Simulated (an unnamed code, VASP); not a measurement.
Two plane-wave programs on Mg2SiO4

```
Mg Si O
1.0
     4.75600    0.00000    0.00000
     0.00000    5.98000    0.00000
     0.00000    0.00000   26.64766
Mg Si O
8 4 16
Cartesian
  0.0000 0.0000 10.7721
  2.4218 0.0515 15.8827
  0.0000 2.9900 10.7721
  2.4218 2.9385 15.8827
  4.7424 1.4950 13.6247
  2.3297 4.4850 13.0206
  0.2204 4.4850 17.7305
  2.4184 1.4950 8.5000
  2.0284 1.4950 11.7315
  4.3985 4.4850 14.8494
  2.7276 4.4850 9.8126
  0.4056 1.4950 16.8977
  3.6426 1.4950 11.7070
  1.2612 4.4850 14.9618
  1.1134 4.4850 9.8371
  3.5613 1.4950 16.7369
  1.1124 1.4950 15.3610
  3.4319 4.4850 11.3120
  3.6495 4.4850 16.3697
  1.3241 1.4950 10.2321
  1.3198 0.1979 12.4368
  3.6915 5.7926 14.1615
  3.4362 3.1879 9.1073
  1.0690 2.8328 17.5830
  3.4362 5.7821 9.1073
  1.0690 0.1572 17.5830
  1.3198 2.7921 12.4368
  3.6915 3.1774 14.1615
```

Alike in both runs: functional PBE; dispersion D3(BJ); k mesh 4 × 3 × 1; occupations gaussian, width 0.02 eV; no spin polarisation.

The unnamed code relaxed the structure, and its values are those at the end. VASP's run is a single point on that final structure, the one shown.

|  | VASP | unnamed code |
| --- | --- | --- |
| version | VASP 6.6.1 | unnamed code |
| potentials or method | VASP PAW PBE potentials, release 64 (Mg, Si, O) | scalar-relativistic, plane waves, PAW |
| plane-wave cutoff (eV) | 520 | 420 |
| valence electrons in the cell | 128 | 192 |

The unnamed code gave:

* gap on the k mesh at the Fermi level (eV): 1.89
* least direct gap on the mesh (eV): 1.99
* rms of the force components (eV/Å): 0.583
* dispersion energy (meV/atom): -178.8

Question: Which values does VASP return?

Answer: gap on the k mesh at the Fermi level (eV): 1.84; least direct gap on the mesh (eV): 1.94; rms of the force components (eV/Å): 0.597; dispersion energy (meV/atom): -178.8.

The two sets of potentials don't hold the same shells in valence. The unnamed code warned: «xc_potential_rough_in_thin_density».

PBE gaps usually lie below the measured ones, often by a third to a half.

Run times:

- unnamed code: 66 s of wall time on 8 threads of an Arm Neoverse V1, started by `dft run input.yaml --threads 8 --pin off --max-ram 12288MiB --backend cpu --events-out ev --progress --plain --runs-dir out`.

Each time is that of a single run on a host shared with other jobs, which can slow it. The unnamed code's time covers its whole relaxation, of 8 steps. The unnamed code was a development build. These times show the scale of the cost.
